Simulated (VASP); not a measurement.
A convergence study with VASP on MoS$_{2}$ (2H layered): one setting is varied, all else stays as given below, so the limit is that of these other settings.

```
CELL_PARAMETERS angstrom
      1.58000    -2.73664     0.00000
      1.58000     2.73664     0.00000
      0.00000     0.00000    12.30000
ATOMIC_POSITIONS crystal
  Mo 0.33333 0.66667 0.25000
  Mo 0.66667 0.33333 0.75000
  S  0.33333 0.66667 0.87900
  S  0.66667 0.33333 0.37900
  S  0.66667 0.33333 0.12100
  S  0.33333 0.66667 0.62100
```

Computed with LDA (Ceperley-Alder, Perdew-Zunger), VASP's LDA PAW potentials (set 64) (plane waves; VASP). The tightest run used: 550 eV cut-off, 17×17×4 Γ-centred mesh, tetrahedra with Blöchl corrections, potentials Mo_sv S.

The settings run are 4×4×1 mesh; 5×5×1 mesh; 6×6×1 mesh; 7×7×2 mesh; 8×8×2 mesh; 9×9×2 mesh; 10×10×2 mesh; 11×11×2 mesh; 12×12×3 mesh; 13×13×3 mesh; 14×14×3 mesh; 15×15×3 mesh; 16×16×4 mesh; 17×17×4 mesh. From which on does the energy per atom stay within 0.005 eV/atom of the tightest run?

From 7×7×2 mesh on: it is off by 0.0001 there and by no more than 0.005 in any finer run, while 6×6×1 mesh is off by 0.0059.
```json
[
 {"setting": "4×4×1 mesh", "E (eV/atom)": "-8.1554", "pressure (GPa)": "-6.99", "largest force (eV/Å)": "0.872", "irreducible k-points": "4", "difference judged (eV/atom)": "0.0127"},
 {"setting": "5×5×1 mesh", "E (eV/atom)": "-8.1369", "pressure (GPa)": "-6.60", "largest force (eV/Å)": "0.823", "irreducible k-points": "5", "difference judged (eV/atom)": "0.0058"},
 {"setting": "6×6×1 mesh", "E (eV/atom)": "-8.1368", "pressure (GPa)": "-6.60", "largest force (eV/Å)": "0.827", "irreducible k-points": "7", "difference judged (eV/atom)": "0.0059"},
 {"setting": "7×7×2 mesh", "E (eV/atom)": "-8.1428", "pressure (GPa)": "-6.76", "largest force (eV/Å)": "0.801", "irreducible k-points": "16", "difference judged (eV/atom)": "0.0001"},
 {"setting": "8×8×2 mesh", "E (eV/atom)": "-8.1426", "pressure (GPa)": "-6.75", "largest force (eV/Å)": "0.801", "irreducible k-points": "20", "difference judged (eV/atom)": "0.0001"},
 {"setting": "9×9×2 mesh", "E (eV/atom)": "-8.1427", "pressure (GPa)": "-6.76", "largest force (eV/Å)": "0.801", "irreducible k-points": "24", "difference judged (eV/atom)": "0.0001"},
 {"setting": "10×10×2 mesh", "E (eV/atom)": "-8.1427", "pressure (GPa)": "-6.76", "largest force (eV/Å)": "0.802", "irreducible k-points": "28", "difference judged (eV/atom)": "0.0000"},
 {"setting": "11×11×2 mesh", "E (eV/atom)": "-8.1427", "pressure (GPa)": "-6.76", "largest force (eV/Å)": "0.801", "irreducible k-points": "32", "difference judged (eV/atom)": "0.0000"},
 {"setting": "12×12×3 mesh", "E (eV/atom)": "-8.1427", "pressure (GPa)": "-6.76", "largest force (eV/Å)": "0.801", "irreducible k-points": "38", "difference judged (eV/atom)": "0.0000"},
 {"setting": "13×13×3 mesh", "E (eV/atom)": "-8.1427", "pressure (GPa)": "-6.76", "largest force (eV/Å)": "0.801", "irreducible k-points": "42", "difference judged (eV/atom)": "0.0000"},
 {"setting": "14×14×3 mesh", "E (eV/atom)": "-8.1427", "pressure (GPa)": "-6.76", "largest force (eV/Å)": "0.801", "irreducible k-points": "48", "difference judged (eV/atom)": "0.0000"},
 {"setting": "15×15×3 mesh", "E (eV/atom)": "-8.1427", "pressure (GPa)": "-6.76", "largest force (eV/Å)": "0.801", "irreducible k-points": "54", "difference judged (eV/atom)": "0.0000"},
 {"setting": "16×16×4 mesh", "E (eV/atom)": "-8.1427", "pressure (GPa)": "-6.76", "largest force (eV/Å)": "0.801", "irreducible k-points": "90", "difference judged (eV/atom)": "0.0000"},
 {"setting": "17×17×4 mesh", "E (eV/atom)": "-8.1427", "pressure (GPa)": "-6.76", "largest force (eV/Å)": "0.801", "irreducible k-points": "99", "difference judged (eV/atom)": "0.0000"}
]
```

The compound is MoS2 in the 2H layered structure. The cell was not relaxed at this level.
